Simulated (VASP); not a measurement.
Output of a VASP run:

### OSZICAR
```
       N       E                     dE             d eps       ncg     rms          rms(c)
DAV:   1     0.298532107525E+03    0.29853E+03   -0.25813E+04  6120   0.946E+02
DAV:   2    -0.523224367457E+02   -0.35085E+03   -0.33537E+03  7200   0.215E+02
DAV:   3    -0.706317462168E+02   -0.18309E+02   -0.17946E+02  7200   0.478E+01
DAV:   4    -0.710560819813E+02   -0.42434E+00   -0.42194E+00  7240   0.727E+00
DAV:   5    -0.710693885219E+02   -0.13307E-01   -0.13297E-01  7352   0.114E+00    0.228E+01
DAV:   6    -0.683778005363E+02    0.26916E+01   -0.21438E+01  7040   0.251E+01    0.952E+00
DAV:   7    -0.679127130521E+02    0.46509E+00   -0.32337E+00  6648   0.102E+01    0.544E+00
DAV:   8    -0.678312071509E+02    0.81506E-01   -0.29376E-01  7024   0.207E+00    0.120E+00
DAV:   9    -0.678134412234E+02    0.17766E-01   -0.59595E-02  6800   0.143E+00    0.313E-01
DAV:  10    -0.678142337113E+02   -0.79249E-03   -0.56019E-03  6952   0.302E-01    0.995E-02
DAV:  11    -0.678142669895E+02   -0.33278E-04   -0.61886E-04  7416   0.123E-01    0.232E-02
DAV:  12    -0.678142539454E+02    0.13044E-04   -0.80416E-05  6960   0.492E-02    0.679E-03
DAV:  13    -0.678142549760E+02   -0.10306E-05   -0.14122E-05  6880   0.140E-02    0.359E-03
DAV:  14    -0.678142545839E+02    0.39206E-06   -0.10510E-06  4272   0.563E-03
   1 F= -.67814255E+02 E0= -.67814255E+02  d E =-.457307E-11
```

File OUTCAR:
```
------------------------ aborting loop because EDIFF is reached ----------------------------------------
  FORCE on cell =-STRESS in cart. coord.  units (eV):
  Direction    XX          YY          ZZ          XY          YZ          ZX
  --------------------------------------------------------------------------------------
  Total        8.8474360      8.8474247      8.8474376      0.0000072     -0.0000145     -0.0000058
  in kB       66.6600478     66.6599625     66.6600597      0.0000544     -0.0001095     -0.0000436
  external PRESSURE =      66.6600233 kB  Pullay stress =       0.0000000 kB
  volume of cell :      212.65
      direct lattice vectors                 reciprocal lattice vectors
     5.968806000  0.000000000  0.000000000     0.167537695  0.000000000  0.000000000
     0.000000000  5.968806000  0.000000000     0.000000000  0.167537695  0.000000000
     0.000000000  0.000000000  5.968806000     0.000000000  0.000000000  0.167537695
  FREE ENERGIE OF THE ION-ELECTRON SYSTEM (eV)
  ---------------------------------------------------
  free  energy   TOTEN  =       -67.8142545839 eV

  energy  without entropy=      -67.8142545839  energy(sigma->0) =      -67.81425458
```
(Selected blocks of OUTCAR.)

POSCAR:
```
PtAs2
1
    5.9688060000     0.0000000000     0.0000000000
    0.0000000000     5.9688060000     0.0000000000
    0.0000000000     0.0000000000     5.9688060000
As Pt
8 4
Direct
  0.6170000000   0.8830000000   0.1170000000
  0.1170000000   0.6170000000   0.8830000000
  0.6170000000   0.6170000000   0.6170000000
  0.3830000000   0.3830000000   0.3830000000
  0.8830000000   0.1170000000   0.6170000000
  0.8830000000   0.3830000000   0.1170000000
  0.1170000000   0.8830000000   0.3830000000
  0.3830000000   0.1170000000   0.8830000000
  0.0000000000   0.5000000000   0.5000000000
  0.5000000000   0.0000000000   0.5000000000
  0.0000000000   0.0000000000   0.0000000000
  0.5000000000   0.5000000000   0.0000000000
```

**Question.** Reconstruct the remaining input files.

**Answer.** One answer among several that fit: the input of the run itself, PBE GGA, plane waves, VASP's PBE PAW potentials (set 64).

**INCAR**
```
! general
SYSTEM =PtAs2
PREC   =Accurate
ENCUT  =300
LREAL  =.False.
LASPH  =.True.
ISYM   =0

! electronic loop
EDIFF  =1E-6
NELM   =100
ALGO   =Normal
LMAXMIX=6

! smearing
ISMEAR =-1
SIGMA  =0.01

! functional
GGA    =PE

! ions
ISIF   =2

! output
LWAVE  =.False.
LCHARG =.False.
```

### KPOINTS
```
Automatic mesh
0
Gamma
5 5 5
0 0 0
```

POTCAR, in this order: As Pt (PBE.64 set). Program: vasp_std.

At this cut-off the stress carries a Pulay error, which pulls relaxed volumes low.

The structure is a typed PtAs2 crystal. The cell was not relaxed at this level. The run is one of a series of settings (ISYM = 0 against the base run), some of them coarse on purpose.
